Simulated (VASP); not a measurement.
# Mesh, vacuum, cutoff and functional for Cr(110), part 4 of 6

Wanted: the error that each setting leaves in the work function or ionisation potential of Cr(110).

VASP 6.6.1, plane waves and PAW; the level of theory is named at each step.

So far. Step 5 (Another mesh, mesh points along a 16, k-mesh 16×16×1): Against the base run its depth below the vacuum changes by -0.06 eV and the energy by -2.4 meV an atom. Step 9 (Another vacuum, vacuum width 24): Against the base run its depth below the vacuum changes by +0.00 eV and the energy by +0.0 meV an atom.

### 10. A lower cutoff

Level of this step: PBEsol, spin-polarised from a ferromagnetic start; plane waves and PAW (Cr) (VASP).

A lower cutoff is cheaper, and the test is whether a potential difference survives it better than the total energy.

Contents of INCAR:

```
SYSTEM = Cr
PREC = Normal
ENCUT = 210
EDIFF = 1E-06
NELM = 120
ISMEAR = 1
SIGMA = 0.1
LREAL = .FALSE.
ALGO = Normal
GGA = PS
NBANDS = 44
ISPIN = 2
MAGMOM = 3 3 3 3 3 3 3
LASPH = .TRUE.
LMAXMIX = 4
LORBIT = 11
LWAVE = .FALSE.
LCHARG = .FALSE.
KPAR = 4
IDIPOL = 3
LDIPOL = .TRUE.
DIPOL = 0.5 0.5 0.5
LVHAR = .TRUE.
LVACPOTAV = .TRUE.
```

Contents of POSCAR:

```
Cr
1.0
    2.0364675298     -1.4400000000      0.0000000000
    2.0364675298      1.4400000000      0.0000000000
    0.0000000000      0.0000000000     30.2188051789
Cr
7
Direct
    0.0000000000      0.0000000000      0.2978277912
    0.5000000000      0.5000000000      0.3652185275
    0.0000000000      0.0000000000      0.4326092637
    0.5000000000      0.5000000000      0.5000000000
    0.0000000000      0.0000000000      0.5673907363
    0.5000000000      0.5000000000      0.6347814725
    0.0000000000      0.0000000000      0.7021722088
```

Contents of KPOINTS:

```
Automatic mesh
0
Gamma
11 11 1
0 0 0
```

Potentials, in the order of the species: Cr (PBE family, release 64).

Started as:

```
mpirun -np 4 vasp_std
```

The program printed:

```text
[... set-up lines as in an earlier step ...]
 entering main loop
       N       E                     dE             d eps       ncg     rms          rms(c)
DAV:   1     0.199924178857E+03    0.19992E+03   -0.98372E+03  6604   0.477E+02
DAV:   2    -0.587851389624E+02   -0.25871E+03   -0.23277E+03  6416   0.174E+02
DAV:   3    -0.727223331303E+02   -0.13937E+02   -0.12794E+02  6952   0.527E+01
DAV:   4    -0.730270959398E+02   -0.30476E+00   -0.29753E+00  6812   0.882E+00
[...]
DAV:   8    -0.109363033634E+03   -0.53697E+02   -0.98018E+01  9828   0.104E+02    0.690E+01
DAV:   9    -0.603771140532E+02    0.48986E+02   -0.46971E+01  8808   0.600E+01    0.264E+01
DAV:  10    -0.571454171239E+02    0.32317E+01   -0.14542E+01  9492   0.325E+01    0.175E+01
[... 98 further cycles ...]
DAV: 111    -0.683605117288E+02   -0.62029E-04   -0.67756E-06  6492   0.757E-03    0.118E-01
DAV: 112    -0.683605792616E+02   -0.67533E-04   -0.10628E-05  6696   0.113E-02    0.105E-01
DAV: 113    -0.683605928094E+02   -0.13548E-04   -0.16603E-06  5408   0.507E-03    0.103E-01
DAV: 114    -0.683606318496E+02   -0.39040E-04   -0.40432E-06  6192   0.663E-03    0.947E-02
[...]
DAV: 118    -0.683608467373E+02   -0.27357E-04   -0.33075E-05  6484   0.195E-02    0.190E-02
DAV: 119    -0.683608613526E+02   -0.14615E-04   -0.17041E-05  6508   0.134E-02    0.624E-03
DAV: 120    -0.683608693972E+02   -0.80446E-05   -0.26865E-06  5396   0.592E-03
 [... a notice as in an earlier step ...]

 [... a notice as in an earlier step ...]

   1 F= -.68360869E+02 E0= -.68360697E+02  d E =-.517224E-03  mag=     0.0004
```

Wall time 2.3 min (4 MPI ranks of AMD EPYC 9R45, shared host); peak memory 0.77 GiB.

OUTCAR, selected parts (step 10):

```text
 spin component 1
 k-point     1 :       0.0000    0.0000    0.0000
  band No.  band energies     occupation
    ...
     18      -0.1284      1.00000
     19      -0.0994      1.00000
     20       0.0234      1.00000
     21       0.3804      1.00000
     22       0.4048      1.00000
     23       0.9439     -0.01667
     24       1.1464     -0.00000
     25       1.5105     -0.00000
     26       1.5467     -0.00000
     27       1.6112     -0.00000
    ...

 k-point     2 :       0.0909   -0.0000    0.0000
  band No.  band energies     occupation
    ...
     19       0.0422      1.00000
     20       0.0489      1.00000
     21       0.1967      1.00000
     22       0.5211      1.00125
     23       0.7307      0.80220
     24       0.8900     -0.03540
     25       1.1726     -0.00000
     26       1.4180     -0.00000
     27       1.4622     -0.00000
     28       1.5617     -0.00000
    ...

  Total      -17.6485512    -16.5933821    -14.7759221      0.0000000      0.0000000      0.0000000
  in kB     -159.5410239   -150.0024074   -133.5727628      0.0000000      0.0000000      0.0000000
  external PRESSURE =    -147.7053980 kB  Pullay stress =       0.0000000 kB

 POSITION                                       TOTAL-FORCE (eV/Angst)
 -----------------------------------------------------------------------------------
      0.00000      0.00000      9.00000        -0.000000     -0.000000      1.213753
      2.03647      0.00000     11.03647         0.000000     -0.000000     -0.497263
      0.00000      0.00000     13.07294        -0.000000     -0.000000      0.007705
      2.03647      0.00000     15.10940        -0.000000      0.000000      0.000000
      0.00000      0.00000     17.14587        -0.000000     -0.000000     -0.007705
      2.03647      0.00000     19.18234         0.000000     -0.000000      0.497263
      0.00000      0.00000     21.21881        -0.000000     -0.000000     -1.213753
 -----------------------------------------------------------------------------------
    total drift:                               -0.000000      0.000000      0.000000

  FREE ENERGIE OF THE ION-ELECTRON SYSTEM (eV)
  ---------------------------------------------------
  free  energy   TOTEN  =       -68.3608693972 eV

  energy  without entropy=      -68.3603521728  energy(sigma->0) =      -68.36069699

 vacuum level on the upper side and lower side of the slab         5.762         5.762

 magnetization (x)
# of ion       s       p       d       tot
------------------------------------------
    1       -0.000  -0.000  -0.000  -0.000
    2        0.000   0.000   0.000   0.000
    3       -0.000  -0.000  -0.000  -0.000
    4        0.000   0.000   0.000   0.000
    5       -0.000  -0.000  -0.000  -0.000
    6        0.000   0.000   0.000   0.000
    7       -0.000  -0.000  -0.000  -0.000
--------------------------------------------------
tot         -0.000  -0.000  -0.000  -0.000

[... 6 parts as in an earlier step ...]

[... 19 further parts left out ...]
[key lines of the parts left out:]
E-fermi :   0.7694
```

The electronic loop did not meet EDIFF within NELM cycles, so this run is left out of the comparison.

### 11. A lower cutoff

Edit INCAR of step 10 so:

```diff
@@ -2,3 +2,3 @@
 PREC = Normal
-ENCUT = 210
+ENCUT = 280
 EDIFF = 1E-06
```

POSCAR is that of step 10.

KPOINTS is that of step 10.

Started as:

```
mpirun -np 4 vasp_std
```

The program printed:

```text
[... set-up lines as in an earlier step ...]
 entering main loop
       N       E                     dE             d eps       ncg     rms          rms(c)
DAV:   1     0.266064716902E+03    0.26606E+03   -0.11084E+04  6384   0.623E+02
DAV:   2    -0.512012662482E+02   -0.31727E+03   -0.28593E+03  6352   0.205E+02
DAV:   3    -0.721321251824E+02   -0.20931E+02   -0.18382E+02  6864   0.731E+01
DAV:   4    -0.729374265292E+02   -0.80530E+00   -0.76601E+00  6868   0.166E+01
[...]
DAV:  64    -0.685241627548E+02   -0.36410E-05   -0.70605E-07  3868   0.739E-03    0.135E-03
DAV:  65    -0.685241645303E+02   -0.17754E-05   -0.36155E-07  4104   0.303E-03    0.119E-03
DAV:  66    -0.685241652573E+02   -0.72704E-06   -0.12729E-07  3612   0.318E-03
 [... a notice as in an earlier step ...]

   1 F= -.68524165E+02 E0= -.68524085E+02  d E =-.241988E-03  mag=     0.0002
```

Run time: 1.8 min. Hardware: 4 MPI ranks; peak memory 0.98 GiB.

OUTCAR, selected parts (step 11):

```text
  Total      -13.2612966    -12.2614731    -10.4981932      0.0000000      0.0000000      0.0000000
  in kB     -119.8807099   -110.8424118    -94.9025488      0.0000000      0.0000000      0.0000000
  external PRESSURE =    -108.5418902 kB  Pullay stress =       0.0000000 kB

 POSITION                                       TOTAL-FORCE (eV/Angst)
 -----------------------------------------------------------------------------------
      0.00000      0.00000      9.00000        -0.000000      0.000000      1.186609
      2.03647      0.00000     11.03647         0.000000      0.000000     -0.498079
      0.00000      0.00000     13.07294         0.000000      0.000000      0.011396
      2.03647      0.00000     15.10940         0.000000      0.000000      0.000000
      0.00000      0.00000     17.14587         0.000000      0.000000     -0.011396
      2.03647      0.00000     19.18234        -0.000000      0.000000      0.498079
      0.00000      0.00000     21.21881        -0.000000      0.000000     -1.186609
 -----------------------------------------------------------------------------------
    total drift:                               -0.000000      0.000000      0.000000

  FREE ENERGIE OF THE ION-ELECTRON SYSTEM (eV)
  ---------------------------------------------------
  free  energy   TOTEN  =       -68.5241652573 eV

  energy  without entropy=      -68.5239232689  energy(sigma->0) =      -68.52408459

 magnetization (x)
# of ion       s       p       d       tot
------------------------------------------
    1       -0.000  -0.000  -0.000  -0.000
    2        0.000   0.000   0.000   0.000
    3       -0.000  -0.000  -0.000  -0.000
    4       -0.000  -0.000   0.000   0.000
    5       -0.000  -0.000  -0.000  -0.000
    6        0.000   0.000   0.000   0.000
    7       -0.000  -0.000  -0.000  -0.000
--------------------------------------------------
tot         -0.000  -0.000  -0.000  -0.000

[... 1 part as in an earlier step ...]

[... 2 further parts left out ...]
[key lines of the parts left out:]
E-fermi :   0.7781
```

Numbers from this step:

- electronic cycles: 66
- free energy (TOTEN): -68.5242 eV
- energy at zero smearing: -68.5241 eV
- Fermi energy: 0.7781 eV
- vacuum levels: 5.789, 5.789 eV
- work functions of the upper and lower face: 5.011, 5.011 eV
- highest filled level below the vacuum: 5.011 eV

Against the base run its depth below the vacuum changes by -0.00 eV and the energy by -6.8 meV an atom.

### 12. Another smearing width

The width trades sharpness at the Fermi level against the mesh needed.

Edit INCAR of step 11 so:

```diff
@@ -2,3 +2,3 @@
 PREC = Normal
-ENCUT = 280
+ENCUT = 350
 EDIFF = 1E-06
@@ -6,3 +6,3 @@
 ISMEAR = 1
-SIGMA = 0.1
+SIGMA = 0.02
 LREAL = .FALSE.
```

POSCAR is that of step 11.

KPOINTS is that of step 11.

Started as:

```
mpirun -np 4 vasp_std
```

The program printed:

```text
[... set-up lines as in an earlier step ...]
 entering main loop
       N       E                     dE             d eps       ncg     rms          rms(c)
DAV:   1     0.298196037913E+03    0.29820E+03   -0.12571E+04  6360   0.737E+02
DAV:   2    -0.469998588093E+02   -0.34520E+03   -0.31195E+03  6340   0.215E+02
DAV:   3    -0.718589615974E+02   -0.24859E+02   -0.21598E+02  6804   0.830E+01
DAV:   4    -0.729221140154E+02   -0.10632E+01   -0.10007E+01  6904   0.197E+01
[...]
DAV:   8    -0.109086140640E+03   -0.53572E+02   -0.90417E+01 10748   0.124E+02    0.731E+01
DAV:   9    -0.648334734356E+02    0.44253E+02   -0.38038E+01  9428   0.686E+01    0.323E+01
DAV:  10    -0.576960562297E+02    0.71374E+01   -0.21713E+01 10904   0.471E+01    0.176E+01
[... 100 further cycles ...]
DAV: 111    -0.684657353605E+02    0.35869E-02   -0.10824E-03  9224   0.226E-01    0.880E-02
DAV: 112    -0.684637061487E+02    0.20292E-02   -0.13548E-04  6948   0.950E-02    0.852E-02
DAV: 113    -0.684657427545E+02   -0.20366E-02   -0.87990E-05  9540   0.609E-02    0.709E-02
DAV: 114    -0.684706391024E+02   -0.48963E-02   -0.27839E-04  8812   0.121E-01    0.576E-02
[...]
DAV: 118    -0.684738849465E+02   -0.39993E-03   -0.23230E-05  7240   0.320E-02    0.491E-02
DAV: 119    -0.684739389659E+02   -0.54019E-04   -0.75243E-06  5576   0.181E-02    0.430E-02
DAV: 120    -0.684740113767E+02   -0.72411E-04   -0.10036E-05  7328   0.183E-02
 [... a notice as in an earlier step ...]

 [... a notice as in an earlier step ...]

   1 F= -.68474011E+02 E0= -.68473978E+02  d E =-.101101E-03  mag=     0.0923
```

Run time: 4.7 min. Hardware: 4 MPI ranks; peak memory 1.2 GiB.

OUTCAR, selected parts (step 12):

```text
 spin component 1
 k-point     1 :       0.0000    0.0000    0.0000
  band No.  band energies     occupation
    ...
     18      -0.1345      1.00000
     19      -0.1075      1.00000
     20       0.0136      1.00000
     21       0.3787      1.00000
     22       0.3936      1.00000
     23       0.9354     -0.00000
     24       1.1371     -0.00000
     25       1.5123      0.00000
     26       1.5517      0.00000
     27       1.6046      0.00000
    ...

 k-point     2 :       0.0909   -0.0000    0.0000
  band No.  band energies     occupation
    ...
     19       0.0368      1.00000
     20       0.0373      1.00000
     21       0.1905      1.00000
     22       0.5147      1.00000
     23       0.7224      1.00829
     24       0.8767     -0.00000
     25       1.1635      0.00000
     26       1.4194      0.00000
     27       1.4641      0.00000
     28       1.5648      0.00000
    ...

  Total      -13.4224597    -12.3042455    -10.7445807      0.0000000      0.0000000      0.0000000
  in kB     -121.3376065   -111.2290695    -97.1298655      0.0000000      0.0000000      0.0000000
  external PRESSURE =    -109.8988471 kB  Pullay stress =       0.0000000 kB

 POSITION                                       TOTAL-FORCE (eV/Angst)
 -----------------------------------------------------------------------------------
      0.00000      0.00000      9.00000        -0.000000      0.000000      1.196704
      2.03647      0.00000     11.03647         0.000000      0.000000     -0.495450
      0.00000      0.00000     13.07294         0.000000      0.000000      0.018723
      2.03647      0.00000     15.10940         0.000000      0.000000      0.000000
      0.00000      0.00000     17.14587         0.000000      0.000000     -0.018723
      2.03647      0.00000     19.18234         0.000000      0.000000      0.495450
      0.00000      0.00000     21.21881        -0.000000      0.000000     -1.196704
 -----------------------------------------------------------------------------------
    total drift:                                0.000000     -0.000000      0.000000

  FREE ENERGIE OF THE ION-ELECTRON SYSTEM (eV)
  ---------------------------------------------------
  free  energy   TOTEN  =       -68.4740113767 eV

  energy  without entropy=      -68.4739102758  energy(sigma->0) =      -68.47397768

 vacuum level on the upper side and lower side of the slab         5.799         5.799

 magnetization (x)
# of ion       s       p       d       tot
------------------------------------------
    1        0.001   0.004   0.024   0.029
    2       -0.000   0.001   0.001   0.002
    3        0.000   0.001   0.006   0.007
    4        0.000   0.004   0.008   0.012
    5        0.000   0.001   0.006   0.007
    6       -0.000   0.001   0.001   0.002
    7        0.001   0.004   0.024   0.029
--------------------------------------------------
tot          0.002   0.017   0.070   0.089

[... 9 parts as in an earlier step ...]

[... 16 further parts left out ...]
[key lines of the parts left out:]
E-fermi :   0.7622
```

The electronic loop did not meet EDIFF within NELM cycles, so this run is left out of the comparison.

### 13. Another smearing width

Edit INCAR of step 12 so:

```diff
@@ -6,3 +6,3 @@
 ISMEAR = 1
-SIGMA = 0.02
+SIGMA = 0.4
 LREAL = .FALSE.
```

POSCAR is that of step 12.

KPOINTS is that of step 12.

Started as:

```
mpirun -np 4 vasp_std
```

The program printed:

```text
[... set-up lines as in an earlier step ...]
 entering main loop
       N       E                     dE             d eps       ncg     rms          rms(c)
DAV:   1     0.298197225337E+03    0.29820E+03   -0.12571E+04  6360   0.737E+02
DAV:   2    -0.469983839982E+02   -0.34520E+03   -0.31197E+03  6340   0.215E+02
DAV:   3    -0.718564317352E+02   -0.24858E+02   -0.21636E+02  6804   0.830E+01
DAV:   4    -0.729176125541E+02   -0.10612E+01   -0.10004E+01  6904   0.197E+01
[...]
DAV:  50    -0.684615234950E+02   -0.80156E-05   -0.15148E-06  4868   0.539E-03    0.867E-03
DAV:  51    -0.684615196591E+02    0.38359E-05   -0.38543E-06  5168   0.111E-02    0.374E-03
DAV:  52    -0.684615199091E+02   -0.24994E-06   -0.87145E-07  4420   0.582E-03
 [... a notice as in an earlier step ...]

   1 F= -.68461520E+02 E0= -.68477749E+02  d E =0.486867E-01  mag=    -0.0011
```

Run time: 2 min. Hardware: 4 MPI ranks; peak memory 1.2 GiB; 7.8 min of CPU time.

OUTCAR, selected parts (step 13):

```text
  Total      -13.2031559    -12.7404150    -10.5913295     -0.0000000      0.0000000      0.0000000
  in kB     -119.3551241   -115.1719951    -95.7444910     -0.0000000      0.0000000      0.0000000
  external PRESSURE =    -110.0905367 kB  Pullay stress =       0.0000000 kB

 POSITION                                       TOTAL-FORCE (eV/Angst)
 -----------------------------------------------------------------------------------
      0.00000      0.00000      9.00000         0.000000      0.000000      1.170812
      2.03647      0.00000     11.03647        -0.000000      0.000000     -0.475635
      0.00000      0.00000     13.07294        -0.000000      0.000000      0.022738
      2.03647      0.00000     15.10940        -0.000000      0.000000      0.000000
      0.00000      0.00000     17.14587        -0.000000      0.000000     -0.022738
      2.03647      0.00000     19.18234         0.000000      0.000000      0.475635
      0.00000      0.00000     21.21881         0.000000      0.000000     -1.170812
 -----------------------------------------------------------------------------------
    total drift:                                0.000000      0.000000      0.000000

  FREE ENERGIE OF THE ION-ELECTRON SYSTEM (eV)
  ---------------------------------------------------
  free  energy   TOTEN  =       -68.4615199091 eV

  energy  without entropy=      -68.5102065686  energy(sigma->0) =      -68.47774880

 magnetization (x)
# of ion       s       p       d       tot
------------------------------------------
    1       -0.000  -0.000  -0.000  -0.000
    2        0.000   0.000   0.000   0.000
    3       -0.000  -0.000  -0.000  -0.000
    4        0.000   0.000  -0.000  -0.000
    5       -0.000  -0.000  -0.000  -0.000
    6        0.000   0.000   0.000   0.000
    7       -0.000  -0.000  -0.000  -0.000
--------------------------------------------------
tot         -0.000  -0.000  -0.001  -0.001

[... 2 parts as in an earlier step ...]

[... 1 further part left out ...]
[key lines of the parts left out:]
E-fermi :   0.8134
```

This step gave:

```
electronic cycles                          : 52
free energy (TOTEN)                        : -68.4615 eV
energy at zero smearing                    : -68.4777 eV
Fermi energy                               : 0.8134 eV
vacuum levels                              : 5.777, 5.777 eV
work functions of the upper and lower face : 4.964, 4.964 eV
highest filled level below the vacuum      : 4.964 eV
```

Against the base run its depth below the vacuum changes by -0.05 eV and the energy by -0.2 meV an atom.

### 14. The ladder

Times are for 4 MPI ranks of AMD EPYC 9R45, shared host. Results by setting:

```csv
no.,run,electronic cycles,cutoff used less the lowest (eV),"moment of the cell, from the last line of the log (μB)",highest filled level below the vacuum (eV),time,memory (GiB)
1,base run,52,70,0,5.013,1.9 min,1.2
2,series over the vacuum,55,70,0,5.013,2.5 min,1.4
3,series over the cutoff,66,0,2.00e-4,5.011,1.8 min,0.98
4,series over the smearing,52,70,-0.0011,4.964,2 min,1.2
```

[end of part 4 of 6]

[Lines on the potential files, build, host, timing and source positions are cut from VASP's logs without a mark.]

[Logs are printed without paths, hosts, clocks, repeated set-up lines and the standing remarks that a program may print on its own settings, such as how far it seeks lower states.]

[Hosts, paths, dates, database ids (printed as entryN), source tags and the programs' standing remarks are cut or masked in the printed files.]

[In band tables of VASP the shares of atoms and orbitals are scaled to a sum of 1 inside the atoms' spheres.]

[Runs that stopped without an error message from VASP are left out.]
